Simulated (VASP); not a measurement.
The system is LiGeN.

```xyz
3
Lattice="1.5039 0.8683 4.8224 -1.5039 0.8683 4.8224 0.0000 -1.7365 4.8224" Properties=species:S:1:pos:R:3 pbc="T T T"
Li    0.0000    0.0000   14.4221
Ge    0.0000    0.0000    7.0794
N     0.0000    0.0000   10.8939
```

The cell was built by a generator and needn't be a form met in nature.

Base run:

```yaml
Program: VASP 6.6.1
Functional: PBE
Potentials_or_basis: VASP PAW PBE potentials, release 64 (Li_sv, Ge_d, N)
Cutoff: 520 eV
k_mesh: 8 × 8 × 8
Occupations: gaussian, width 0.02 eV
Spin: no spin polarisation
```

Its results: band gap on the k mesh 1.61 eV, indirect (least direct gap 2.47 eV); largest force 0.005 eV/Å.

Q: The run is repeated on the same cell with these changes: functional from PBE to HSE06; further incar settings from ALGO = Normal; EDIFF = 1e-07; NBANDS = 18 to ALGO = Normal; EDIFF = 1e-05; NBANDS = 18. What comes out?

A: Band gap on the k mesh 2.36 eV, indirect (least direct gap 3.29 eV); largest force 0.679 eV/Å.

Caveats: the PAW data sets were made with another functional, which shifts forces and pressure a little (some runs).

A k mesh can miss the band edges.

Wall-clock times with 3 atoms in the input: PBE single point, 12 s; HSE06 single point, 45 min. They ran on 8 MPI ranks of AMD EPYC 9R45 (Zen 5). Launch command: `mpirun -np 8 vasp_std > vasp.out`. The times give a sense of scale, and aren't a controlled comparison. The hosts were shared with other jobs, which can slow a run.
